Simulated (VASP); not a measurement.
Method: PBE GGA, VASP's PBE PAW potentials (set 64) (plane waves; VASP).

VASP ran on this input.

### KPOINTS
```
Regular mesh
0
Gamma
 6 6 6
0 0 0
```

INCAR:
```
ALGO = Normal
EDIFF = 1E-6
EDIFFG = -0.02
ENCUT = 480
GGA = PE
IBRION = 2
ISIF = 3
ISMEAR = 0
LASPH = .True.
LCHARG = .False.
LREAL = .False.
LWAVE = .False.
NELM = 100
NSW = 60
PREC = Accurate
SIGMA = 0.05
SYSTEM = Mg2Si
```

### POSCAR
```
Mg2Si
1
   -0.0000000000     3.1802415175     3.1802415175
    3.1802415175     0.0000000000     3.1802415175
    3.1802415175     3.1802415175     0.0000000000
Mg Si
2 1
Direct
  0.2500000000   0.2500000000   0.2500000000
  0.7500000000   0.7500000000   0.7500000000
  0.0000000000   1.0000000000   0.0000000000
```

POTCAR, in this order: Mg Si (PBE.64 set). Program: vasp_std.

Problem. What does the run give for the energy per atom (σ→0), band gap (on the k-mesh)?

Solution. 
```json
{
 "energy per atom (σ→0)": "-2.965 eV/atom",
 "band gap (on the k-mesh)": "0.21 eV"
}
```

OSZICAR:
```
...
DAV:   7    -0.889571222735E+01    0.69277E-01   -0.40301E-01   328   0.285E+00    0.917E-01
DAV:   8    -0.889562523770E+01    0.86990E-04   -0.10972E-02   264   0.775E-01    0.230E-01
DAV:   9    -0.889562266751E+01    0.25702E-05   -0.14500E-04   384   0.955E-02    0.159E-01
DAV:  10    -0.889570818931E+01   -0.85522E-04   -0.19815E-04   264   0.819E-02    0.648E-02
DAV:  11    -0.889570262064E+01    0.55687E-05   -0.82278E-06   304   0.154E-02    0.360E-02
DAV:  12    -0.889570070982E+01    0.19108E-05   -0.14173E-05   272   0.176E-02    0.522E-03
DAV:  13    -0.889570079502E+01   -0.85202E-07   -0.43278E-07   200   0.435E-03
   1 F= -.88957008E+01 E0= -.88956952E+01  d E =-.889570E+01
```

The structure comes from a computed database's Mg2Si entry (Fm-3m); how it stands against other phases isn't given here. It was relaxed first. The start is the result of an earlier pass.
